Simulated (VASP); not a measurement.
All values below come from PBEsol GGA, VASP's PBE PAW potentials (set 64) (plane waves; VASP).

VASP input:

### POSCAR
```
Zr
1.0
  1.4970623131  -2.5929878869   0.0000000000
  1.4970623131   2.5929878869   0.0000000000
  0.0000000000   0.0000000000   4.9344025357
Zr
2
Cartesian
  1.4970623131   0.8643310243   1.2336006339
  1.4970623131  -0.8643310243   3.7008019018
```

### INCAR
```
SYSTEM = Zr
PREC = Accurate
ENCUT = 500
EDIFF = 1E-6
NELM = 100
ALGO = Normal
LREAL = .FALSE.
LASPH = .TRUE.
ISMEAR = 1
SIGMA = 0.1
GGA = PS
LMAXMIX = 4
LWAVE = .FALSE.
LCHARG = .FALSE.
IBRION = 2
ISIF = 3
NSW = 40
EDIFFG = -0.02
PSTRESS = 200
```

KPOINTS:
```
kpoints
0
Gamma
14 14 8
```

POTCAR, in this order: Zr_sv (PBE.64 set). Program: vasp_std.

Output

### OSZICAR
```
       N       E                     dE             d eps       ncg     rms          rms(c)
DAV:   1     0.217076825948E+03    0.21708E+03   -0.13622E+04  3848   0.148E+03
DAV:   2    -0.396334986136E+01   -0.22104E+03   -0.21882E+03  4808   0.417E+02
DAV:   3    -0.181114235547E+02   -0.14148E+02   -0.13999E+02  7216   0.801E+01
DAV:   4    -0.183378784686E+02   -0.22645E+00   -0.22642E+00  4112   0.115E+01
DAV:   5    -0.183440965912E+02   -0.62181E-02   -0.62181E-02  5920   0.127E+00    0.218E+01
DAV:   6    -0.178626564002E+02    0.48144E+00   -0.75023E-01  4008   0.817E+00    0.962E+00
DAV:   7    -0.177844646166E+02    0.78192E-01   -0.58248E-01  5688   0.618E+00    0.120E+00
DAV:   8    -0.177918561746E+02   -0.73916E-02   -0.53025E-02  4848   0.214E+00    0.209E-01
DAV:   9    -0.177917294797E+02    0.12669E-03   -0.11499E-03  4576   0.359E-01    0.500E-02
DAV:  10    -0.177916887906E+02    0.40689E-04   -0.46259E-05  5248   0.769E-02    0.171E-02
DAV:  11    -0.177916908378E+02   -0.20472E-05   -0.75058E-06  4320   0.325E-02    0.545E-03
DAV:  12    -0.177916899652E+02    0.87256E-06   -0.45049E-07  2648   0.735E-03
   1 F= -.13009527E+02 E0= -.13009629E+02  d E =-.130095E+02
       N       E                     dE             d eps       ncg     rms          rms(c)
DAV:   1    -0.177861953765E+02    0.54955E-02   -0.19663E-01  3840   0.433E+00    0.440E-01
DAV:   2    -0.177834437660E+02    0.27516E-02   -0.72258E-03  4328   0.746E-01    0.171E-01
DAV:   3    -0.177826871980E+02    0.75657E-03   -0.30859E-03  5968   0.436E-01    0.771E-02
DAV:   4    -0.177827190579E+02   -0.31860E-04   -0.82695E-05  4696   0.788E-02    0.316E-02
DAV:   5    -0.177827317462E+02   -0.12688E-04   -0.43436E-05  5560   0.441E-02    0.721E-03
DAV:   6    -0.177827324001E+02   -0.65397E-06   -0.98487E-07  2792   0.960E-03
   2 F= -.13010023E+02 E0= -.13010085E+02  d E =-.495502E-03
       N       E                     dE             d eps       ncg     rms          rms(c)
DAV:   1    -0.177800512151E+02    0.26805E-02   -0.21165E-02  3856   0.142E+00    0.145E-01
DAV:   2    -0.177797535208E+02    0.29769E-03   -0.77830E-04  4344   0.245E-01    0.563E-02
DAV:   3    -0.177796713106E+02    0.82210E-04   -0.33385E-04  5936   0.143E-01    0.253E-02
DAV:   4    -0.177796756553E+02   -0.43446E-05   -0.91172E-06  4424   0.261E-02    0.104E-02
DAV:   5    -0.177796778108E+02   -0.21555E-05   -0.45247E-06  3816   0.150E-02    0.223E-03
DAV:   6    -0.177796780044E+02   -0.19366E-06   -0.25927E-07  2048   0.549E-03
   3 F= -.13010076E+02 E0= -.13010121E+02  d E =-.548579E-03
       N       E                     dE             d eps       ncg     rms          rms(c)
DAV:   1    -0.177749447034E+02    0.47331E-02   -0.84633E-02  3840   0.284E+00    0.291E-01
DAV:   2    -0.177737522899E+02    0.11924E-02   -0.31172E-03  4312   0.490E-01    0.113E-01
DAV:   3    -0.177734225178E+02    0.32977E-03   -0.13442E-03  5936   0.288E-01    0.510E-02
DAV:   4    -0.177734373975E+02   -0.14880E-04   -0.36474E-05  4688   0.522E-02    0.209E-02
DAV:   5    -0.177734437587E+02   -0.63612E-05   -0.19055E-05  5008   0.294E-02    0.463E-03
DAV:   6    -0.177734441445E+02   -0.38576E-06   -0.49396E-07  2208   0.702E-03
   4 F= -.13010077E+02 E0= -.13010079E+02  d E =-.549451E-03
       N       E                     dE             d eps       ncg     rms          rms(c)
DAV:   1    -0.177788412766E+02   -0.53975E-02   -0.44840E-02  3840   0.207E+00    0.212E-01
DAV:   2    -0.177782112741E+02    0.63000E-03   -0.16644E-03  4304   0.359E-01    0.823E-02
DAV:   3    -0.177780384172E+02    0.17286E-03   -0.71789E-04  5904   0.211E-01    0.376E-02
DAV:   4    -0.177780430085E+02   -0.45914E-05   -0.19747E-05  4672   0.384E-02    0.155E-02
DAV:   5    -0.177780434817E+02   -0.47321E-06   -0.10074E-05  4512   0.215E-02    0.342E-03
DAV:   6    -0.177780432874E+02    0.19431E-06   -0.34964E-07  2064   0.609E-03
   5 F= -.13010135E+02 E0= -.13010170E+02  d E =-.607687E-03
       N       E                     dE             d eps       ncg     rms          rms(c)
DAV:   1    -0.178016783886E+02   -0.23635E-01   -0.18892E-01  4240   0.451E+00    0.676E-01
DAV:   2    -0.177978486051E+02    0.38298E-02   -0.11414E-02  4504   0.102E+00    0.214E-01
DAV:   3    -0.177969923404E+02    0.85626E-03   -0.48126E-03  5936   0.553E-01    0.139E-01
DAV:   4    -0.177970860471E+02   -0.93707E-04   -0.18043E-04  4528   0.111E-01    0.543E-02
DAV:   5    -0.177971401284E+02   -0.54081E-04   -0.23467E-04  6168   0.947E-02    0.189E-02
DAV:   6    -0.177971403094E+02   -0.18102E-06   -0.60784E-06  4200   0.233E-02
   6 F= -.13010015E+02 E0= -.13010023E+02  d E =0.119639E-03
       N       E                     dE             d eps       ncg     rms          rms(c)
DAV:   1    -0.177869528266E+02    0.10187E-01   -0.75839E-02  4240   0.286E+00    0.431E-01
DAV:   2    -0.177854025932E+02    0.15502E-02   -0.45494E-03  4472   0.642E-01    0.136E-01
DAV:   3    -0.177850529909E+02    0.34960E-03   -0.19098E-03  5936   0.349E-01    0.884E-02
DAV:   4    -0.177850981387E+02   -0.45148E-04   -0.71734E-05  4552   0.698E-02    0.341E-02
DAV:   5    -0.177851275623E+02   -0.29424E-04   -0.94869E-05  6080   0.601E-02    0.117E-02
DAV:   6    -0.177851293228E+02   -0.17604E-05   -0.23186E-06  3352   0.147E-02    0.348E-03
DAV:   7    -0.177851297990E+02   -0.47624E-06   -0.27146E-07  2136   0.700E-03
   7 F= -.13010195E+02 E0= -.13010220E+02  d E =-.601696E-04
```

### OUTCAR
```
------------------------ aborting loop because EDIFF is reached ----------------------------------------
  FORCE on cell =-STRESS in cart. coord.  units (eV):
  Direction    XX          YY          ZZ          XY          YZ          ZX
  --------------------------------------------------------------------------------------
  Total        4.7785402      4.7785396      4.7759480     -0.0000000      0.0000000      0.0000000
  in kB      200.1510168    200.1509932    200.0424435     -0.0000000      0.0000000      0.0000000
  external PRESSURE =       0.1148178 kB  Pullay stress =     200.0000000 kB
  volume of cell :       38.25
      direct lattice vectors                 reciprocal lattice vectors
     1.492076010 -2.584351306  0.000000000     0.335103572 -0.193472149 -0.000000000
     1.492076010  2.584351306 -0.000000000     0.335103572  0.193472149  0.000000000
    -0.000000000 -0.000000000  4.959929808    -0.000000000  0.000000000  0.201615756
 POSITION                                       TOTAL-FORCE (eV/Angst)
 -----------------------------------------------------------------------------------
      1.49208      0.86145      1.23998         0.000000     -0.000000      0.000000
      1.49208     -0.86145      3.71995        -0.000000      0.000000      0.000000
 -----------------------------------------------------------------------------------
    total drift:                                0.000091      0.001068     -0.000017
  FREE ENERGIE OF THE ION-ELECTRON SYSTEM (eV)
  ---------------------------------------------------
  free  energy   TOTEN  =       -17.7851297990 eV

  energy  without entropy=      -17.7852056252  energy(sigma->0) =      -17.78515507
  enthalpy is  TOTEN    =       -13.0101950991 eV   P V=        4.7749346999

 reached required accuracy - stopping structural energy minimisation
```
(Selected blocks of OUTCAR.)

**CONTCAR**
```
Zr
   1.00000000000000
     1.4920760101646529   -2.5843513058996437    0.0000000000000000
     1.4920760101646529    2.5843513058996437   -0.0000000000000000
    -0.0000000000000000   -0.0000000000000000    4.9599298083102186
  Zr
     2
Direct
     0.3333330000000032    0.6666669999999968    0.2500000000000000
     0.6666669999999968    0.3333330000000032    0.7500000000000000
```

The crystal is elemental Zr in the hcp structure. This run relaxes it under an external pressure of 20 GPa, where real zirconium takes the omega phase, so hcp is metastable here. Symmetry was kept, so distortions that lower it aren't found.
